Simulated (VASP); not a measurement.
Calculation: PBE GGA, VASP's PBE PAW potentials (set 64) (plane waves; VASP).

The input files of a VASP run:

File POSCAR:
```
ZnF2
1.0
  4.7119657310   0.0000000000   0.0000000000
  0.0000000000   4.7119657310   0.0000000000
  0.0000000000   0.0000000000   3.1586419624
Zn F
2 4
Cartesian
  4.7119657310   0.0000000000   0.0000000000
  2.3559828655   2.3559828655   1.5793209812
  1.4269951855   1.4269951855   0.0000000000
  3.7829780510   0.9289876800   1.5793209812
  0.9289876800   3.7829780510   1.5793209812
  3.2849705455   3.2849705455   0.0000000000
```

File KPOINTS:
```
Automatic mesh
0
Gamma
5 5 7
0 0 0
```

**INCAR**
```
# general
SYSTEM =ZnF2
PREC   =Accurate
ENCUT  =620
LREAL  =F
LASPH  =T

# electronic loop
EDIFF  =1E-6
NELM   =100
ALGO   =Normal
LMAXMIX=4

# smearing
ISMEAR =0
SIGMA  =0.05

# functional
GGA    =PE

# ions
IBRION =2
NSW    =40
ISIF   =3
EDIFFG =-0.02
PSTRESS=100

# output
LWAVE  =F
LCHARG =F
```

POTCAR, in this order: Zn F (PBE.64 set). Program: vasp_std.

The resulting files:

### OSZICAR
```
       N       E                     dE             d eps       ncg     rms          rms(c)
DAV:   1     0.658456823939E+03    0.65846E+03   -0.30651E+04  1496   0.259E+03
DAV:   2     0.493606110195E+02   -0.60910E+03   -0.58328E+03  1650   0.588E+02
DAV:   3    -0.241734014846E+02   -0.73534E+02   -0.72979E+02  1726   0.210E+02
DAV:   4    -0.259612448447E+02   -0.17878E+01   -0.17858E+01  1698   0.351E+01
DAV:   5    -0.259781328085E+02   -0.16888E-01   -0.16886E-01  1768   0.336E+00    0.146E+01
DAV:   6    -0.231109579290E+02    0.28672E+01   -0.86214E+00  2396   0.476E+01    0.886E+00
DAV:   7    -0.232317276872E+02   -0.12077E+00   -0.22965E+00  1502   0.109E+01    0.550E+00
DAV:   8    -0.232620134390E+02   -0.30286E-01   -0.75867E-01  2367   0.196E+01    0.197E+00
DAV:   9    -0.231943802283E+02    0.67633E-01   -0.21634E-01  2547   0.149E+01    0.341E-01
DAV:  10    -0.231983632370E+02   -0.39830E-02   -0.75210E-02  2243   0.402E+00    0.267E-01
DAV:  11    -0.231978981588E+02    0.46508E-03   -0.89680E-03  2192   0.173E+00    0.983E-02
DAV:  12    -0.231980674672E+02   -0.16931E-03   -0.22354E-03  1586   0.340E-01    0.492E-02
DAV:  13    -0.231980155817E+02    0.51886E-04   -0.15650E-04  2017   0.240E-01    0.107E-02
DAV:  14    -0.231980150011E+02    0.58061E-06   -0.23906E-05  1807   0.183E-01    0.852E-03
DAV:  15    -0.231980146638E+02    0.33732E-06   -0.14128E-05  2259   0.794E-02    0.303E-03
DAV:  16    -0.231980147395E+02   -0.75735E-07   -0.93818E-07   965   0.764E-03
   1 F= -.18820838E+02 E0= -.18820838E+02  d E =-.188208E+02
       N       E                     dE             d eps       ncg     rms          rms(c)
DAV:   1    -0.247116336622E+02   -0.15136E+01   -0.28658E+01  1889   0.767E+01    0.103E+01
DAV:   2    -0.231453156930E+02    0.15663E+01   -0.60063E+00  1864   0.283E+01    0.301E+00
DAV:   3    -0.230355650178E+02    0.10975E+00   -0.17115E-01  1816   0.118E+01    0.157E+00
DAV:   4    -0.229996685624E+02    0.35896E-01   -0.69780E-02  2446   0.539E+00    0.325E-01
DAV:   5    -0.230001037066E+02   -0.43514E-03   -0.19796E-02  1932   0.228E+00    0.846E-02
DAV:   6    -0.230001424910E+02   -0.38784E-04   -0.91315E-04  1765   0.769E-01    0.329E-02
DAV:   7    -0.230001977233E+02   -0.55232E-04   -0.16353E-04  2232   0.191E-01    0.102E-02
DAV:   8    -0.230001999755E+02   -0.22523E-05   -0.31385E-05  1677   0.638E-02    0.325E-03
DAV:   9    -0.230001999135E+02    0.61992E-07   -0.30466E-06  1260   0.309E-02
   2 F= -.18854918E+02 E0= -.18854918E+02  d E =-.340799E-01
       N       E                     dE             d eps       ncg     rms          rms(c)
DAV:   1    -0.232364799032E+02   -0.23628E+00   -0.27080E+00  1811   0.240E+01    0.307E+00
DAV:   2    -0.230939239075E+02    0.14256E+00   -0.50849E-01  1809   0.867E+00    0.962E-01
DAV:   3    -0.230825261411E+02    0.11398E-01   -0.19085E-02  1720   0.425E+00    0.502E-01
DAV:   4    -0.230791437636E+02    0.33824E-02   -0.56436E-03  2368   0.158E+00    0.890E-02
DAV:   5    -0.230792288624E+02   -0.85099E-04   -0.19545E-03  1537   0.468E-01    0.295E-02
DAV:   6    -0.230792233764E+02    0.54860E-05   -0.58009E-05  1864   0.126E-01    0.105E-02
DAV:   7    -0.230792272806E+02   -0.39042E-05   -0.63563E-06  1644   0.295E-02    0.279E-03
DAV:   8    -0.230792271997E+02    0.80845E-07   -0.31424E-07   814   0.183E-02
   3 F= -.18863922E+02 E0= -.18863922E+02  d E =-.430834E-01
       N       E                     dE             d eps       ncg     rms          rms(c)
DAV:   1    -0.230827356609E+02   -0.35084E-02   -0.55607E-03  1835   0.109E+00    0.140E-01
DAV:   2    -0.230824411702E+02    0.29449E-03   -0.10623E-03  1809   0.396E-01    0.431E-02
DAV:   3    -0.230824180543E+02    0.23116E-04   -0.38291E-05  1742   0.188E-01    0.224E-02
DAV:   4    -0.230824103656E+02    0.76887E-05   -0.10317E-05  1965   0.713E-02    0.371E-03
DAV:   5    -0.230824105205E+02   -0.15489E-06   -0.54786E-06  1322   0.287E-02
   4 F= -.18863907E+02 E0= -.18863907E+02  d E =-.430690E-01
       N       E                     dE             d eps       ncg     rms          rms(c)
DAV:   1    -0.230822960432E+02    0.11432E-03   -0.21125E-01  1488   0.363E+00    0.342E-01
DAV:   2    -0.230817653053E+02    0.53074E-03   -0.89812E-03  1796   0.998E-01    0.192E-01
DAV:   3    -0.230811819462E+02    0.58336E-03   -0.36676E-04  2289   0.276E-01    0.575E-02
DAV:   4    -0.230811420768E+02    0.39869E-04   -0.17094E-04  2091   0.130E-01    0.111E-02
DAV:   5    -0.230811440884E+02   -0.20116E-05   -0.25750E-05  1593   0.534E-02    0.474E-03
DAV:   6    -0.230811437673E+02    0.32116E-06   -0.11187E-06   940   0.282E-02
   5 F= -.18864780E+02 E0= -.18864780E+02  d E =-.872853E-03
       N       E                     dE             d eps       ncg     rms          rms(c)
DAV:   1    -0.230805443725E+02    0.59972E-03   -0.24520E-01  1488   0.391E+00    0.368E-01
DAV:   2    -0.230799217956E+02    0.62258E-03   -0.10408E-02  1796   0.107E+00    0.206E-01
DAV:   3    -0.230792468436E+02    0.67495E-03   -0.42230E-04  2289   0.299E-01    0.621E-02
DAV:   4    -0.230792001779E+02    0.46666E-04   -0.19897E-04  2083   0.141E-01    0.119E-02
DAV:   5    -0.230792025605E+02   -0.23826E-05   -0.30075E-05  1586   0.615E-02    0.520E-03
DAV:   6    -0.230792022685E+02    0.29202E-06   -0.15380E-06   969   0.316E-02
   6 F= -.18865172E+02 E0= -.18865172E+02  d E =-.126498E-02
```

File OUTCAR:
```
------------------------ aborting loop because EDIFF is reached ----------------------------------------
  FORCE on cell =-STRESS in cart. coord.  units (eV):
  Direction    XX          YY          ZZ          XY          YZ          ZX
  --------------------------------------------------------------------------------------
  Total        4.1559424      4.1559424      4.2593025      0.0000000      0.0000000      0.0000000
  in kB       98.6215647     98.6215647    101.0743265      0.0000000      0.0000000      0.0000000
  external PRESSURE =      -0.5608481 kB  Pullay stress =     100.0000000 kB
  volume of cell :       67.52
      direct lattice vectors                 reciprocal lattice vectors
     4.642948033 -0.000000000  0.000000000     0.215380399 -0.000000000  0.000000000
     0.000000000  4.642948033  0.000000000     0.000000000  0.215380399  0.000000000
     0.000000000  0.000000000  3.131991454     0.000000000  0.000000000  0.319285673
 POSITION                                       TOTAL-FORCE (eV/Angst)
 -----------------------------------------------------------------------------------
      0.00000     -0.00000      0.00000        -0.000000      0.000000      0.000000
      2.32147      2.32147      1.56600        -0.000000      0.000000      0.000000
      1.40362      1.40362      0.00000         0.009768      0.009768      0.000000
      3.72510      0.91785      1.56600         0.009768     -0.009768     -0.000000
      0.91785      3.72510      1.56600        -0.009768      0.009768      0.000000
      3.23932      3.23932      0.00000        -0.009768     -0.009768     -0.000000
 -----------------------------------------------------------------------------------
    total drift:                               -0.000000      0.000000     -0.000000
  FREE ENERGIE OF THE ION-ELECTRON SYSTEM (eV)
  ---------------------------------------------------
  free  energy   TOTEN  =       -23.0792022685 eV

  energy  without entropy=      -23.0792022685  energy(sigma->0) =      -23.07920227
  enthalpy is  TOTEN    =       -18.8651721866 eV   P V=        4.2140300819

 reached required accuracy - stopping structural energy minimisation
```
(Selected blocks of OUTCAR.)

**CONTCAR**
```
ZnF2
   1.00000000000000
     4.6429480328550587   -0.0000000000000000    0.0000000000000000
     0.0000000000000000    4.6429480328550587    0.0000000000000000
     0.0000000000000000    0.0000000000000000    3.1319914540110512
  Zn              F
     2     4
Direct
     0.0000000000000000    0.0000000000000000    0.0000000000000000
     0.5000000000000000    0.5000000000000000    0.5000000000000000
     0.3023131193492464    0.3023131193492464    0.0000000000000000
     0.8023131193492464    0.1976868806507537    0.5000000000000000
     0.1976868806507537    0.8023131193492464    0.5000000000000000
     0.6976868806507536    0.6976868806507536    0.0000000000000000
```

Energy and stress use the plane-wave basis of the starting cell.

The compound is ZnF2 in the rutile structure. This run relaxes it under an external pressure of 10 GPa. Symmetry was kept, so distortions that lower it aren't found.
